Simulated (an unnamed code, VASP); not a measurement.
# SiC in two plane-wave programs, part 2 of 2

One calculation is typed for both programs; each brings its own data sets. How far apart do they land? The cell is taken from a series of runs on this material, whose earlier steps may have relaxed, scaled, displaced or heated it; both programs get it as it stands.

VASP 6.6.1 and the unnamed code.

So far. Step 2 (VASP: single point, HSE06): The run ends at a pressure of -1.62 GPa, with forces up to 0.017 eV/Å.

### Step 3. The unnamed code: single point, HSE06

Level of this step: the unnamed code beside VASP: Kohn-Sham DFT, plane waves, HSE06 (unnamed code).

The unnamed code runs on its PAW soft_1 files.

The same cell, functional, mesh and smearing now go to the unnamed code.

Contents of input.yaml:

```yaml
crystal:
  lattice:
    - [3.075907, 0.0, 0.0]
    - [-1.5379535, 2.6638136017, 0.0]
    - [0.0, 0.0, 5.047674]
  atoms:
    - { symbol: Si, position: [0.3333333333, 0.6666666667, 0.0009131] }
    - { symbol: Si, position: [0.6666666667, 0.3333333333, 0.5009131] }
    - { symbol: C, position: [0.6666666667, 0.3333333333, 0.1250938] }
    - { symbol: C, position: [0.3333333333, 0.6666666667, 0.6250938] }
kpoints:
  mp_grid: { grid: [7, 7, 4] }
scf:
  occupations: { method: fermi_dirac, width: 0.02 }
hamiltonian:
  xc: hse06
  pseudopotentials: { kind: paw, paw: { folder: soft_1 } }
basis:
  ecutwfc: 600
output:
  forces: true
  stress: true
  write_density: true
  write_potential: true
  elf: true
  volumetric_format: npy
```

Started as:

```bash
dft run input.yaml --threads 8 --pin off --max-ram 18432MiB --backend cpu --events-out ev --progress --plain --runs-dir out
```

Numbers of over 12 decimals in the logs are rounded to 6 here.

The program printed:

```text
Warning: output.stress: scf.convergence.dr2_threshold = 1e-7 eV (the SCF's general default) is looser than the 4e-10 eV advised for a printed stress (1e-10 eV for each atom of the cell: 4). What an SCF threshold leaves in a stress goes as its square root, and in the free energy as the threshold itself, and one threshold admits the most on a small cell: [figures from the program's tests cut] Set scf.convergence.dr2_threshold to 4e-10 eV or tighter. The threshold is an SCF's pass mark: one that does not reach it within its budget of iterations ends unconverged, or closes short of it on a stop that the run arms, and scf.convergence.dr2_threshold's page says what that costs each kind of run
Warning: output.stress: scf.exx.energy_threshold = 1e-6 eV is looser than the 4e-8 eV advised for a stress under a hybrid functional (1e-8 eV for each atom of the cell: 4). Every SCF of the exchange loop can meet its threshold on dr2 while the loop round them stops early: no threshold on dr2 bounds what that leaves in the stress. Set scf.exx.energy_threshold to 4e-8 eV or tighter. The threshold is the loop's pass mark: a loop that does not reach it within its budget of cycles ends unconverged, and scf.exx.energy_threshold's page has the law
Engine: dft, aarch64-unknown-linux-gnu
Pseudopotentials: kind: paw
Pseudopotential: Si, paw, valence charge 4, recommended cutoff 420 eV (normal), soft_1/Si.paw
Pseudopotential: C, paw, valence charge 4, recommended cutoff 420 eV (normal), soft_1/C.paw
Functional definition: HSE06
  parameter a = 0.25
  parameter omega = 0.11/bohr
  exchange = pbe_x - a*pbe_x_sr(omega) + a*exact_x_sr(omega)
  correlation = pbe_c
Crystal: 4 atoms, lattice volume = 41.359 Å³
Basis set: ecut = 600 eV, 1389 PW (Γ), exchange–correlation on 50×50×90 points (8 copies of the dense FFT grid, shifted against one another)
Bands: 12, of which v1, the nominal top of the filled ones, is band 8 counted from 1 (7 counted from 0)
Symmetry: 12 space group operations
Space group: P63mc (ITA 186), of the structure as read, at distance tolerance 3.5e-5 Å
k-points: 24 of 196 (time reversal used)
Non-local potential: Si, projectors of the file, l = 0: 2, l = 1: 2, l = 2: 1
Non-local potential: C, projectors of the file, l = 0: 2, l = 1: 2, l = 2: 1
PAW form: soft (Blöchl's): semilocal exchange-correlation on the pseudo side does not see the compensation charge
PAW frozen core: Si, regenerated for the run's functional, and the local potential with it (the file was generated under x = pbe(κ = 0.804, μ = 0.219515), c = pbe(β = 0.066725))
PAW frozen core: C, regenerated for the run's functional, and the local potential with it (the file was generated under x = pbe(κ = 0.804, μ = 0.219515), c = pbe(β = 0.066725))
PAW one-centre angular grid: Si, 110 points (default); XC on 64 Gauss nodes
PAW one-centre angular grid: C, 110 points (default); XC on 64 Gauss nodes
Initial density: superposition of atomic densities (chi_scale 0.1, normalization cell, long waves kept (reshape's long-wave potential 0.00 eV rms))
Initial wavefunctions: pseudopotential atomic-orbital guess
Functional: x = pbe(κ = 0.804, μ = 0.219515), c = pbe(β = 0.066725), warm-up for x = pbe(κ = 0.804, μ = 0.219515) + 0.25 (exact − pbe) at short range (hse, ω = 0.207870 Å⁻¹), c = pbe(β = 0.066725); HSE06 as pw.x's `hse` composes it (authors' and Libxc's form: `xc: wpbeh`)
SCF iter   1: F=—  HF=-1777.324110 eV  |F-HF|=—  |Δ(HF+E_count)|=         —  Δρ=1.39e-1  dr2=9.78e0  ethr=1.00e-1  ⟨swp⟩=4.6  Hψ=1080  notcnv=0
preconditioner: auto → none  [insulator: Δε(μ)=4.628 eV  Ē_g=12.786 eV  σ=0.020 eV  W_gap=1.00  n_scr=2 (ndim 8)  ℏωp=23.1 eV  f_vac=0.000  D(μ)=0.00/eV (n_scr^D=0)]
iter 2 solved again at ethr=3.71e-3 eV; its pass at ethr=6.11e-2 eV (dr2=5.93e-1 eV) is discarded
SCF iter   2: F=—  HF=-1774.456163 eV  |F-HF|=—  |Δ(HF+E_count)|=    2.87e0  Δρ=4.92e-2  dr2=6.10e-1  ethr=3.71e-3  ⟨swp⟩=2.9  Hψ=1433  notcnv=0  defer=3
SCF iter   3: F=—  HF=-1774.300002 eV  |F-HF|=—  |Δ(HF+E_count)|=   1.56e-1  Δρ=1.99e-2  dr2=8.15e-2  ethr=3.71e-3  ⟨swp⟩=3.1  Hψ=632  notcnv=0  defer=1
SCF iter   4: F=—  HF=-1774.304900 eV  |F-HF|=—  |Δ(HF+E_count)|=   4.90e-3  Δρ=3.77e-3  dr2=6.92e-3  ethr=5.09e-4  ⟨swp⟩=3.9  Hψ=760  notcnv=0  defer=6
SCF iter   5: F=-1774.302711 eV  HF=-1774.302726 eV  |F-HF|=1.44e-5  |Δ(HF+E_count)|=   2.17e-3  Δρ=3.10e-4  dr2=3.12e-5  ethr=4.33e-5  ⟨swp⟩=4.0  Hψ=804  notcnv=0  defer=6
SCF 1 stopped early in 5 iterations: F = -1774.302711 eV  dr2 = 3.12e-5
  greatest PAW one-centre occupation: 0.648 electrons in one spin orbital (limit 2), on the C atom at site 3 (counted from 0), in its partial waves of l = 0
Initial density: handed on by an earlier stage of this run
Initial wavefunctions: those handed on with the density
Functional: x = pbe(κ = 0.804, μ = 0.219515) + 0.25 (exact − pbe) at short range (hse, ω = 0.207870 Å⁻¹), c = pbe(β = 0.066725); HSE06 as pw.x's `hse` composes it (authors' and Libxc's form: `xc: wpbeh`)
Exchange kernel: α = 0.2500, screened, ω = 0.2079 Å⁻¹, Wigner–Seitz truncation, v(0) = 1045.7988 eV·Å³, q-mesh 7×7×4, nearest image of the exchange supercell L = 20.19 Å, pair-density grid 18×18×30, without the augmentation charges, whose exchange is taken in its separable form by FFT convolution over the k-point mesh (sized by the pseudopotential files, 24×24×45 at the most), smooth part of the exact exchange by density-matrix convolution
Frozen-core exchange: fock
SCF iter   1: F=—  HF=-1775.578069 eV  |F-HF|=—  |Δ(HF+E_count)|=         —  Δρ=5.72e-3  dr2=8.11e-3  ethr=1.95e-6  ⟨swp⟩=9.4  Hψ=1673  notcnv=0
preconditioner: auto → none  [insulator: Δε(μ)=3.462 eV  Ē_g=13.705 eV  σ=0.020 eV  W_gap=1.00  n_scr=2 (ndim 8)  ℏωp=23.1 eV  f_vac=0.000  D(μ)=0.00/eV (n_scr^D=0)]
SCF iter   2: F=—  HF=-1775.576763 eV  |F-HF|=—  |Δ(HF+E_count)|=   1.31e-3  Δρ=4.15e-3  dr2=7.50e-3  ethr=1.95e-6  ⟨swp⟩=4.0  Hψ=1047  notcnv=0
SCF iter   3: F=—  HF=-1775.574253 eV  |F-HF|=—  |Δ(HF+E_count)|=   2.51e-3  Δρ=4.64e-4  dr2=4.43e-4  ethr=1.95e-6  ⟨swp⟩=4.0  Hψ=1030  notcnv=0
SCF iter   4: F=—  HF=-1775.579113 eV  |F-HF|=—  |Δ(HF+E_count)|=   4.86e-3  Δρ=6.52e-4  dr2=1.93e-4  ethr=1.48e-7  ⟨swp⟩=5.0  Hψ=1165  notcnv=0
SCF iter   5: F=—  HF=-1775.579049 eV  |F-HF|=—  |Δ(HF+E_count)|=   6.34e-5  Δρ=1.71e-4  dr2=1.82e-5  ethr=1.48e-7  ⟨swp⟩=4.0  Hψ=734  notcnv=0
SCF iter   6: F=—  HF=-1775.579044 eV  |F-HF|=—  |Δ(HF+E_count)|=   5.23e-6  Δρ=1.48e-5  dr2=5.96e-6  ethr=8.70e-8  ⟨swp⟩=3.0  Hψ=583  notcnv=0
SCF iter   7: F=-1775.579103 eV  HF=-1775.579104 eV  |F-HF|=1.01e-6  |Δ(HF+E_count)|=   6.00e-5  Δρ=6.89e-5  dr2=1.81e-6  ethr=4.68e-10  ⟨swp⟩=5.4  Hψ=1335  notcnv=0  defer=5
SCF 2 stopped early in 7 iterations: F = -1775.579103 eV  dr2 = 1.81e-6
  Residual-converged pass: ⟨swp⟩=3.0  Hψ=544  notcnv=0  max |occ|·‖R‖ = 6.4e-6 eV (tolerance 6.7e-6 eV)  dr2=1.82e-6  dr2_onsite=1.68e-8  max |Δocc| = 0.0e0
hybrid outer 1: dexx = +5.355e-3 eV, tail = 6.23e-6 eV
Exchange kernel: α = 0.2500, screened, ω = 0.2079 Å⁻¹, Wigner–Seitz truncation, v(0) = 1045.7988 eV·Å³, q-mesh 7×7×4, nearest image of the exchange supercell L = 20.19 Å, pair-density grid 18×18×30, without the augmentation charges, whose exchange is taken in its separable form by FFT convolution over the k-point mesh (sized by the pseudopotential files, 24×24×45 at the most), smooth part of the exact exchange by density-matrix convolution
Frozen-core exchange: fock
SCF iter   1: F=—  HF=-1775.579080 eV  |F-HF|=—  |Δ(HF+E_count)|=         —  Δρ=1.15e-5  dr2=2.03e-8  ethr=1.95e-7  ⟨swp⟩=5.1  Hψ=690  notcnv=0
preconditioner: auto → none  [insulator: Δε(μ)=3.492 eV  Ē_g=13.714 eV  σ=0.020 eV  W_gap=1.00  n_scr=2 (ndim 8)  ℏωp=23.1 eV  f_vac=0.000  D(μ)=0.00/eV (n_scr^D=0)]
SCF iter   2: F=—  HF=-1775.579081 eV  |F-HF|=—  |Δ(HF+E_count)|=   1.20e-7  Δρ=7.51e-6  dr2=1.81e-8  ethr=8.45e-11  ⟨swp⟩=4.7  Hψ=1023  notcnv=0  defer=5
SCF iter   3: F=-1775.579081 eV  HF=-1775.579081 eV  |F-HF|=5.60e-10  |Δ(HF+E_count)|=   4.49e-9  Δρ=2.35e-6  dr2=6.87e-10  ethr=8.45e-11  ⟨swp⟩=3.1  Hψ=623  notcnv=0
SCF 3 converged in 3 iterations: F = -1775.579081 eV  dr2 = 6.87e-10
  Residual-converged pass: ⟨swp⟩=3.8  Hψ=704  notcnv=0  max |occ|·‖R‖ = 6.0e-7 eV (tolerance 6.3e-7 eV)  dr2=6.94e-10  dr2_onsite=4.68e-11  max |Δocc| = 0.0e0
hybrid outer 2: dexx = +7.056e-8 eV, tail = 1.85e-9 eV, Δε = 1.14e-3 eV (about 3.03e-5 eV left of the loop's levels), ΔF = 1.19e-4 eV/Å (tail 6.01e-5)
hybrid SCF converged: 2 outer / 10 inner (+5 warm-up), last move |dexx| = 7.06e-8 eV, tail = 1.85e-9 eV
Stability not checked: this state was not tested for a lower state beside it, because the functional holds exact exchange (a hybrid, or Hartree-Fock), whose exchange loop this test does not read (fock_operator; see scf.lower_state_search)
Free energy (F): -1775.579081 eV
Frozen-core exchange: fock
Harris-Foulkes:  -1775.579081 eV  (|F-HF|=5.60e-10)
Internal energy: -1775.579081 eV  (E = F + TS)
E sigma→0 (E₀):  -1775.579081 eV
Fermi energy:    10.783968 eV
--- Per-component energies (eV) ---
  E_band       = 38.422588
  E_kinetic    = 267.108546
  E_local      = -190.990638  (includes V_loc(G=0)·N_el)
  E_nonlocal   = 88.162483
  E_hartree    = 64.757865
  E_xc         = -171.862941
  E_vxc        = -175.876061  (∫ρ·V_xc dr)
  E_exx        = -30.422438  (= α·E_x^exact, valence–valence)
  E_paw        = -1233.321541  (= ΣΔE_a)
  E_vpaw       = -18.652485  (= ΣTr[D̂ρ^β])
  E_aug_tail   = 0.000024  (compensation charges beyond the density's cutoff)
  E_ewald      = -568.857774
  E_core_change = -0.152669  (= ΣΔE_core)
  E_smearing   = -0.000000  (= −TS)
  E_closure    = 0.000001  (closes the sum)
  Σ components = -1775.579081   (vs F -1775.579081, Δ=0.00e0)
--- Forces (eV/Å), atoms counted from 1 ---
  atom   1  Si     0.00000000    -0.00000000     0.01748814
  atom   2  Si    -0.00000000     0.00000000     0.01748814
  atom   3  C      0.00000000     0.00000000    -0.01749273
  atom   4  C     -0.00000000    -0.00000000    -0.01749273
  max |Σ_I F_I| component: 9.18e-6 eV/Å
--- Stress (GPa, compression-positive) ---
       -1.150250       0.000000       0.000000
        0.000000      -1.150250       0.000000
        0.000000       0.000000      -1.416516
  P = ⅓ Tr σ = -1.2390 GPa (-12.390 kbar)
--- Band table (eV; the first three rows and the last of 24) ---
  k-point 0: bands = ["-8.1188", "-4.2717", "-0.4842", "7.5910", "7.5910", "8.9327", "9.0491", "9.0491", "15.0049", "16.5080"]
  k-point 1: bands = ["-7.7883", "-5.3566", "1.1545", "7.3030", "7.7761", "7.7761", "8.8025", "8.8025", "15.3019", "17.0686"]
  k-point 2: bands = ["-6.8220", "-6.8220", "4.1849", "4.1849", "8.2589", "8.2589", "8.2589", "8.2589", "16.1552", "16.1552"]
  k-point 23: bands = ["-3.2533", "-3.2533", "0.7214", "0.7214", "3.3496", "3.3496", "7.0374", "7.0374", "15.0256", "15.0256"]
  guard bands above this table: 2 of the run's 12 bands. The solve was not asked for them (output.publish_guard_bands: true or output.eigenvalues: true publishes all)
```

Together with a second run for the bands (not shown), it took 3.5 min on 8 threads of Arm Neoverse V1, shared host.

The run ends at a pressure of -1.24 GPa, with forces up to 0.017 eV/Å.

### Step 4. Side by side

Known differences besides the potentials themselves: exact exchange at q = 0 is treated differently, which shows on coarse meshes; VASP keeps PBE cores, the unnamed code makes them for the functional; the cutoff is 600 eV in the unnamed code and 520 eV in VASP; VASP takes a coarser grid for exact exchange (PRECFOCK = Fast). Total energies have different zeros and are not compared.

Both answers:

| quantity | unnamed code | VASP | difference |
| --- | --- | --- | --- |
| pressure (GPa) | -1.24 | -1.62 | +0.38 |
| gap on the k mesh (eV) | 3.492 | 3.493 | -0.001 |

A gap on the mesh is an upper bound, since the band edges may lie between its points.

### Step 5. Results

* difference in gap on the k mesh (single point, HSE06): -1.0e-3 eV

**Reading.** The difference in gap on the k mesh is -1.0e-3 eV (single point, HSE06), within the 0.08 eV picked in this series as the mark of a large difference. How closely two codes agree says nothing of how well the functional describes the real material.

[Lines on the potential files, build, host, timing and source positions are cut from VASP's logs without a mark.]

[Logs are printed without paths, hosts, clocks, repeated set-up lines and the standing remarks that a program may print on its own settings, such as how far it seeks lower states.]

[Hosts, paths, dates, database ids (printed as entryN), source tags and the programs' standing remarks are cut or masked in the printed files.]

[VASP runs that did not converge can be left out without a line of their own.]
